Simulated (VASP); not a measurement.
# GdIn (P4/mmm) in VASP: single point with LDA+U

Aim: the single point of GdIn with LDA+U.

All numbers are computed with VASP 6.6.1; they aren't measurements. Logs are shortened: lines on timing, memory, paths and dates and some standing lists are left out, and cuts for length are marked.

## Step 1: The cell of the first run

It takes space group P4/mmm (No. 123, tetragonal). Conventional cell: a = 3.441 Å, b = 3.441 Å, c = 4.510 Å, α = 90.00°, β = 90.00°, γ = 90.00°. Within 4.6 Å of Gd (site symmetry 4/mmm) lie 8 In at 3.32 Å and 6 Gd at 3.44 to 4.51 Å. Within 4.6 Å of In (site symmetry 4/mmm) lie 8 Gd at 3.32 Å and 6 In at 3.44 to 4.51 Å.

## Step 2: Single point, LDA+U, collinear spin, ferromagnetic start

INCAR

```
PREC     = Accurate       # precision mode
ENCUT    = 520            # plane-wave cutoff, eV
EDIFF    = 1E-7           # SCF threshold, eV
ISMEAR   = 0              # smearing method
SIGMA    = 0.05           # smearing width, eV
LREAL    = F              # projectors in reciprocal space
LASPH    = T              # aspherical terms in the spheres
NELM     = 150            # most SCF steps
ALGO     = Normal         # electronic algorithm
ISIF     = 2              # what is computed and relaxed
LWAVE    = F              # write WAVECAR
LCHARG   = F              # write CHGCAR
ISPIN    = 2              # spin polarisation
MAGMOM   = 7 0            # initial moments
LORBIT   = 11             # projections on sites
LMAXMIX  = 6              # l up to which the mixer works
LDAU     = T              # DFT+U
LDAUTYPE = 2            
LDAUL    = 3 -1           # shell
LDAUU    = 5 0            # U, eV
LDAUJ    = 0 0          
LDAUPRINT= 1            
GGA      = CA             # functional
NBANDS   = 26             # bands
```

KPOINTS

```
regular mesh
0
Gamma
  8 8 6
```

POSCAR

```
GdIn
1.0
    3.4408333881      0.0000000000      0.0000000000
    0.0000000000      3.4408333881      0.0000000000
    0.0000000000      0.0000000000      4.5099494766
Gd In
1 1
Direct
    0.0000000000      0.0000000000      0.0000000000
    0.5000000000      0.5000000000      0.5000000000
```

Potentials or basis: VASP PAW PBE potentials, release 64 (Gd, In_d).

Run with:

```sh
> cat potpaw_PBE.64/Gd/POTCAR potpaw_PBE.64/In_d/POTCAR > POTCAR
> mpirun -np 1 vasp_std > vasp.out
```

OUTCAR:

```text
PREC = Accurate
   ENCUT = 520
   EDIFF = 1E-7
   ISMEAR = 0
   LREAL = F
   LASPH = T
   NELM = 150
   ISIF = 2
   ISPIN = 2
   LORBIT = 11
   GGA = CA

 ion  position               nearest neighbor table
   1  0.000  0.000  0.000-   2 3.32   2 3.32   2 3.32   2 3.32   2 3.32   2 3.32   2 3.32   2 3.32

   2  0.500  0.500  0.500-   1 3.32   1 3.32   1 3.32   1 3.32   1 3.32   1 3.32   1 3.32   1 3.32

  LATTYP: Found a simple tetragonal cell.
 ALAT       =     3.4408333881
 C/A-ratio  =     1.3107142857

  Lattice vectors:

 A1 = (   3.4408333881,   0.0000000000,   0.0000000000)
 A2 = (   0.0000000000,   3.4408333881,   0.0000000000)
 A3 = (   0.0000000000,   0.0000000000,   4.5099494766)

Analysis of symmetry for initial positions (statically):
=====================================================================
 Subroutine PRICEL returns:
 Original cell was already a primitive cell.

 Routine SETGRP: Setting up the symmetry group for a
 simple tetragonal supercell.

 Subroutine GETGRP returns: Found 16 space group operations
 (whereof 16 operations were pure point group operations)
 out of a pool of 16 trial point group operations.

The static configuration has the point symmetry D_4h.

Analysis of symmetry for dynamics (positions and initial velocities):
=====================================================================
 Subroutine PRICEL returns:
 Original cell was already a primitive cell.

 Routine SETGRP: Setting up the symmetry group for a
 simple tetragonal supercell.

 Subroutine GETGRP returns: Found 16 space group operations
 (whereof 16 operations were pure point group operations)
 out of a pool of 16 trial point group operations.

The dynamic configuration has the point symmetry D_4h.

Analysis of structural, dynamic, and magnetic symmetry:
=====================================================================
 Subroutine PRICEL returns:
 Original cell was already a primitive cell.

 Routine SETGRP: Setting up the symmetry group for a
 simple tetragonal supercell.

 Subroutine GETGRP returns: Found 16 space group operations
 (whereof 16 operations were pure point group operations)
 out of a pool of 16 trial point group operations.

The overall configuration has the point symmetry D_4h.

 Subroutine INISYM returns: Found 16 space group operations
 (whereof 16 operations are pure point group operations),
 and found     1 'primitive' translations

----------------------------------------------------------------------------------------

                                     Primitive cell

  volume of cell :      53.3948

  direct lattice vectors                    reciprocal lattice vectors
     3.440833388  0.000000000  0.000000000     0.290627266  0.000000000  0.000000000
     0.000000000  3.440833388  0.000000000     0.000000000  0.290627266  0.000000000
     0.000000000  0.000000000  4.509949477     0.000000000  0.000000000  0.221731974

  length of vectors
     3.440833388  3.440833388  4.509949477     0.290627266  0.290627266  0.221731974
[... 116 lines left out ...]
 spin polarized calculation
 Gauss-broadening in eV      SIGMA  =   0.05
  energy-cutoff  :      520.00
  volume of cell :       53.39
 maximum number of plane-waves:      1461
 NGX is ok and might be reduce to    28
   NGX = 13   NGY = 13   NGZ = 17

atom =   1  type =  1  l = 3

 onsite density matrix

spin component  1

  0.9891  0.0000 -0.0005  0.0000 -0.0000  0.0000  0.0000
  0.0000  0.9893 -0.0000  0.0000 -0.0000 -0.0000  0.0000
 -0.0005 -0.0000  0.9894 -0.0000 -0.0000  0.0000 -0.0000
  0.0000  0.0000 -0.0000  0.9896 -0.0000 -0.0000  0.0000
 -0.0000 -0.0000 -0.0000 -0.0000  0.9894  0.0000  0.0005
  0.0000 -0.0000  0.0000 -0.0000  0.0000  0.9898 -0.0000
  0.0000  0.0000 -0.0000  0.0000  0.0005 -0.0000  0.9891

spin component  2

  0.0024  0.0000 -0.0009 -0.0000 -0.0000  0.0000 -0.0000
  0.0000  0.0035  0.0000 -0.0000  0.0000 -0.0000 -0.0000
 -0.0009  0.0000  0.0024  0.0000 -0.0000 -0.0000  0.0000
 -0.0000 -0.0000  0.0000  0.0027  0.0000  0.0000  0.0000
 -0.0000  0.0000 -0.0000  0.0000  0.0024  0.0000  0.0009
  0.0000 -0.0000 -0.0000  0.0000  0.0000  0.0039  0.0000
 -0.0000 -0.0000  0.0000  0.0000  0.0009  0.0000  0.0024

 occupancies and eigenvectors

  o =  0.0015  v =  0.0000  0.0000  0.0000  0.0000  0.0000  0.0000  0.0000  0.7083 -0.0000  0.7060 -0.0000  0.0000  0.0000 -0.0000      0.0000  0.0000  0.0000  0.0000  0.0000  0.0000  0.0000  0.0000  0.0000  0.0000  0.0000  0.0000  0.0000  0.0000
  o =  0.0015  v =  0.0000  0.0000  0.0000  0.0000  0.0000  0.0000  0.0000 -0.0000  0.0000 -0.0000 -0.0000  0.7060  0.0000 -0.7083      0.0000  0.0000  0.0000  0.0000  0.0000  0.0000  0.0000  0.0000  0.0000  0.0000  0.0000  0.0000  0.0000  0.0000
  o =  0.0027  v =  0.0000  0.0000  0.0000  0.0000  0.0000  0.0000  0.0000  0.0000 -0.0000  0.0000  1.0000 -0.0000 -0.0000 -0.0000      0.0000  0.0000  0.0000  0.0000  0.0000  0.0000  0.0000  0.0000  0.0000  0.0000  0.0000  0.0000  0.0000  0.0000
  o =  0.0032  v =  0.0000  0.0000  0.0000  0.0000  0.0000  0.0000  0.0000 -0.7060 -0.0000  0.7083 -0.0000 -0.0000  0.0000  0.0000      0.0000  0.0000  0.0000  0.0000  0.0000  0.0000  0.0000  0.0000  0.0000  0.0000  0.0000  0.0000  0.0000  0.0000
  o =  0.0032  v =  0.0000  0.0000  0.0000  0.0000  0.0000  0.0000  0.0000  0.0000 -0.0000 -0.0000 -0.0000 -0.7083 -0.0000 -0.7060      0.0000  0.0000  0.0000  0.0000  0.0000  0.0000  0.0000  0.0000  0.0000  0.0000  0.0000  0.0000  0.0000  0.0000
  o =  0.0035  v =  0.0000  0.0000  0.0000  0.0000  0.0000  0.0000  0.0000  0.0000  1.0000  0.0000  0.0000 -0.0000  0.0000 -0.0000      0.0000  0.0000  0.0000  0.0000  0.0000  0.0000  0.0000  0.0000  0.0000  0.0000  0.0000  0.0000  0.0000  0.0000
  o =  0.0039  v =  0.0000  0.0000  0.0000  0.0000  0.0000  0.0000  0.0000  0.0000 -0.0000 -0.0000  0.0000 -0.0000  1.0000  0.0000      0.0000  0.0000  0.0000  0.0000  0.0000  0.0000  0.0000  0.0000  0.0000  0.0000  0.0000  0.0000  0.0000  0.0000
  o =  0.9888  v = -0.0000 -0.0000 -0.0000 -0.0000 -0.6154 -0.0000  0.7882  0.0000  0.0000  0.0000  0.0000  0.0000  0.0000  0.0000      0.0000  0.0000  0.0000  0.0000  0.0000  0.0000  0.0000  0.0000  0.0000  0.0000  0.0000  0.0000  0.0000  0.0000
  o =  0.9888  v =  0.7882  0.0000  0.6154  0.0000 -0.0000 -0.0000  0.0000  0.0000  0.0000  0.0000  0.0000  0.0000  0.0000  0.0000      0.0000  0.0000  0.0000  0.0000  0.0000  0.0000  0.0000  0.0000  0.0000  0.0000  0.0000  0.0000  0.0000  0.0000
  o =  0.9893  v =  0.0000 -1.0000 -0.0000 -0.0000 -0.0000 -0.0000 -0.0000  0.0000  0.0000  0.0000  0.0000  0.0000  0.0000  0.0000      0.0000  0.0000  0.0000  0.0000  0.0000  0.0000  0.0000  0.0000  0.0000  0.0000  0.0000  0.0000  0.0000  0.0000
  o =  0.9896  v = -0.0000 -0.0000  0.0000  1.0000 -0.0000  0.0000 -0.0000  0.0000  0.0000  0.0000  0.0000  0.0000  0.0000  0.0000      0.0000  0.0000  0.0000  0.0000  0.0000  0.0000  0.0000  0.0000  0.0000  0.0000  0.0000  0.0000  0.0000  0.0000
  o =  0.9898  v = -0.0000 -0.0000  0.0000  0.0000  0.7882 -0.0000  0.6154  0.0000  0.0000  0.0000  0.0000  0.0000  0.0000  0.0000      0.0000  0.0000  0.0000  0.0000  0.0000  0.0000  0.0000  0.0000  0.0000  0.0000  0.0000  0.0000  0.0000  0.0000
  o =  0.9898  v = -0.6154 -0.0000  0.7882 -0.0000 -0.0000 -0.0000 -0.0000  0.0000  0.0000  0.0000  0.0000  0.0000  0.0000  0.0000      0.0000  0.0000  0.0000  0.0000  0.0000  0.0000  0.0000  0.0000  0.0000  0.0000  0.0000  0.0000  0.0000  0.0000
  o =  0.9898  v = -0.0000 -0.0000  0.0000 -0.0000  0.0000  1.0000  0.0000  0.0000  0.0000  0.0000  0.0000  0.0000  0.0000  0.0000      0.0000  0.0000  0.0000  0.0000  0.0000  0.0000  0.0000  0.0000  0.0000  0.0000  0.0000  0.0000  0.0000  0.0000

 number of electron      30.9999999 magnetization       7.4324959

 Free energy of the ion-electron system (eV)
  ---------------------------------------------------
  ext. energy  EPLUGINS =         0.00000000
  ---------------------------------------------------
  free energy    TOTEN  =       -15.66683782 eV

  energy without entropy =      -15.66427451  energy(sigma->0) =      -15.66555617

 E-fermi :   5.3783     XC(G=0): -10.8695

 val. band max:        5.3767183908   @ k =   0.5000   0.1250   0.3333
 cond. band min:       5.3832709890   @ k =   0.2500   0.1250   0.3333
 fundamental gap:      0.0065525982
 Fermi energy:         5.3782813041

 spin component 1

 k-point     1 :       0.0000    0.0000    0.0000
  band No.  band energies     occupation
      1     -39.8182      1.00000
      2     -17.3457      1.00000
      3     -17.0674      1.00000
      4     -17.0674      1.00000
      5      -8.8167      1.00000
      6      -8.6731      1.00000
[... 1385 lines left out ...]
     25      13.1255      0.00000
     26      13.7149      0.00000

 [... further k-points ...]

------------------------ aborting loop because EDIFF is reached ----------------------------------------

  FORCE on cell =-STRESS in cart. coord.  units (eV):
  Direction    XX          YY          ZZ          XY          YZ          ZX
  --------------------------------------------------------------------------------------
  -------------------------------------------------------------------------------------
  Total       -1.1579375     -1.1579375     -1.6040274      0.0000000     -0.0000000      0.0000000
  in kB      -34.7453546    -34.7453546    -48.1308346      0.0000000     -0.0000000      0.0000000
  external PRESSURE =     -39.2071813 kB  Pullay stress =       0.0000000 kB

 VOLUME and BASIS-vectors are now :
 -----------------------------------------------------------------------------
  energy-cutoff  :      520.00
  volume of cell :       53.39
      direct lattice vectors                 reciprocal lattice vectors
     3.440833388  0.000000000  0.000000000     0.290627266  0.000000000  0.000000000
     0.000000000  3.440833388  0.000000000     0.000000000  0.290627266  0.000000000
     0.000000000  0.000000000  4.509949477     0.000000000  0.000000000  0.221731974

 POSITION                                       TOTAL-FORCE (eV/Angst)
 -----------------------------------------------------------------------------------
      0.00000      0.00000      0.00000         0.000000      0.000000      0.000000
      1.72042      1.72042      2.25497         0.000000      0.000000      0.000000
 -----------------------------------------------------------------------------------
    total drift:                                0.000000      0.000000      0.000000

  FREE ENERGIE OF THE ION-ELECTRON SYSTEM (eV)
  ---------------------------------------------------
  free  energy   TOTEN  =       -15.6668378240 eV

  energy  without entropy=      -15.6642745146  energy(sigma->0) =      -15.66555617

 total charge

# of ion       s       p       d       f       tot
--------------------------------------------------
    1        2.041   5.555   0.627   6.940  15.162
    2        0.916   0.750   9.831   0.000  11.497
--------------------------------------------------
tot          2.957   6.305  10.457   6.940  26.659

 magnetization (x)

# of ion       s       p       d       f       tot
--------------------------------------------------
    1        0.004  -0.057   0.193   6.901   7.041
    2       -0.015  -0.006   0.005   0.000  -0.017
--------------------------------------------------
tot         -0.011  -0.063   0.197   6.901   7.024
```

It took 1.8 min on 1 thread of Intel Xeon 6975P-C (Granite Rapids), shared host; peak memory 0.28 GiB.

Results:

```yaml
Free_energy: -15.6668 eV
Pressure: -3.9 GPa
Net_moment: 7.43 μB per cell
Site_moments: Gd +7.04; In -0.02 μB
Valence_electrons_inside_the_program's_atomic_spheres: Gd 15.16; In 11.50
```

Levels at points of the mesh, in eV from the Fermi level:
Spin up:
| k point | band 16 | band 17 | band 18 | band 19 | band 20 | band 21 | band 22 | band 23 |
| --- | --- | --- | --- | --- | --- | --- | --- | --- |
| (0.00, 0.00, 0.00) | -7.49 | -7.49 | -1.17 | -0.76 | 0.65 | 3.40 | 3.40 | 4.70 |
| (0.50, 0.00, 0.00) | -7.47 | -4.83 | -3.82 | -1.34 | -0.19 | 1.80 | 3.65 | 5.19 |
| (0.50, 0.50, 0.00) | -7.48 | -4.12 | -0.53 | -0.53 | 0.47 | 0.88 | 0.88 | 2.89 |
| (0.00, 0.00, 0.50) | -7.48 | -6.45 | -4.37 | -0.71 | 1.77 | 1.80 | 1.80 | 4.67 |
| (0.50, 0.00, 0.50) | -7.47 | -5.43 | -1.79 | -0.95 | -0.56 | 2.41 | 2.89 | 3.33 |
| (0.50, 0.50, 0.50) | -7.48 | -2.56 | -2.33 | -2.33 | -1.95 | 3.33 | 4.18 | 4.89 |
Spin down:
| k point | band 10 | band 11 | band 12 | band 13 | band 14 | band 15 |
| --- | --- | --- | --- | --- | --- | --- |
| (0.00, 0.00, 0.00) | -7.80 | -0.52 | 0.19 | 0.68 | 2.15 | 2.24 |
| (0.50, 0.00, 0.00) | -4.71 | -3.51 | -0.89 | 0.67 | 2.05 | 2.19 |
| (0.50, 0.50, 0.00) | -3.92 | -0.44 | -0.44 | 0.99 | 1.62 | 1.62 |
| (0.00, 0.00, 0.50) | -6.29 | -3.91 | 0.26 | 2.11 | 2.16 | 2.27 |
| (0.50, 0.00, 0.50) | -5.29 | -1.61 | -0.21 | -0.11 | 2.18 | 2.19 |
| (0.50, 0.50, 0.50) | -2.16 | -2.13 | -2.02 | -2.02 | 2.24 | 2.24 |

Eigenvalues of the final occupation matrices:
```csv
site,spin,trace,eigenvalues
site 1 f,1,6.93,0.99 0.99 0.99 0.99 0.99 0.99 0.99
site 1 f,2,0.02,0.00 0.00 0.00 0.00 0.00 0.00 0.00
```

Caveat: the cell stands under tension; the PAW data sets were made with another functional, which shifts forces and pressure a little; spin-orbit coupling is left out, which moves the levels of the heavy elements. The state reached can hang on the start; a lower one may exist.
